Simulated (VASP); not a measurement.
VASP runs on TiGe₂ (space group I4/mmm) share one base input (PBE GGA, plane waves, VASP's PBE PAW potentials (set 64)) and change the settings named in each case.

**POSCAR**
```
TiGe2
1
   -1.6742810000     1.6742810000     4.0978740000
    1.6742810000    -1.6742810000     4.0978740000
    1.6742810000     1.6742810000    -4.0978740000
Ti Ge
1 2
Direct
  0.0000000000   0.0000000000   0.0000000000
  0.3353000000   0.3353000000   0.0000000000
  0.6647000000   0.6647000000   0.0000000000
```

**INCAR**
```
# general
SYSTEM  = TiGe2
PREC    = Accurate
ENCUT   = 300   # plane-wave cut-off (eV)
LREAL   = .False.   # projection in real space or not
LASPH   = .True.

# electronic loop
EDIFF   = 1E-6   # SCF stop (eV)
NELM    = 100   # most electronic steps
ALGO    = Normal
LMAXMIX = 4   # l cut-off of mixed one-centre charges

# smearing
ISMEAR  = 0   # Gaussian
SIGMA   = 0.2   # width (eV)

# functional
GGA     = PE   # PBE

# ions
ISIF    = 2   # forces and stress, cell fixed

# output
LWAVE   = .False.
LCHARG  = .False.
```

**KPOINTS**
```
Automatic
0
G
8 8 8
```

POTCAR, in this order: Ti_sv Ge_d (PBE.64 set). Program: vasp_std.

```json
[
 {"change": "base run", "E(σ→0) (eV/atom)": "-5.8324", "pressure (GPa)": "7.80", "largest force (eV/Å)": "0.111", "−TS (eV)": "-0.0504"},
 {"change": "GGA = PS", "E(σ→0) (eV/atom)": "-6.3974", "pressure (GPa)": "[?]", "largest force (eV/Å)": "[?]", "−TS (eV)": "[?]"},
 {"change": "GGA_COMPAT = .FALSE., LNONCOLLINEAR = .TRUE., LSORBIT = .TRUE., MAGMOM = 0.0 0.0 0.0 0.0 0.0 0.0 0.0 0.0 0.0, program vasp_ncl", "E(σ→0) (eV/atom)": "-5.8402", "pressure (GPa)": "[?]", "largest force (eV/Å)": "0.111", "−TS (eV)": "-0.0504"},
 {"change": "KPOINTS 5×5×5 Γ-centred mesh", "E(σ→0) (eV/atom)": "-5.8295", "pressure (GPa)": "7.74", "largest force (eV/Å)": "0.243", "−TS (eV)": "-0.0531"}
]
```

Q: What belongs in the gaps?

A: 
- GGA = PS, pressure (GPa): 2.65
- GGA = PS, largest force (eV/Å): 0.126
- GGA = PS, −TS (eV): -0.0505
- GGA_COMPAT = .FALSE., LNONCOLLINEAR = .TRUE., LSORBIT = .TRUE., MAGMOM = 0.0 0.0 0.0 0.0 0.0 0.0 0.0 0.0 0.0, program vasp_ncl, pressure (GPa): 7.75

Energies of different potentials or functionals have different zeros.  At 300 eV the pressure can carry a Pulay error.

Left out are runs that ran out of time, are held back, or changed the cell or the kind of run, fixed moments of cells without a moment, rows past the twelfth, gaps on odd meshes, pressures of charged cells and columns that move by less than the noise.

The structure was generated: TiGe2 was put into an ordered model structure, which need not be its known phase. The cell was not relaxed at this level, forces remain on its atoms, its lattice was scaled by up to 2.5 %.
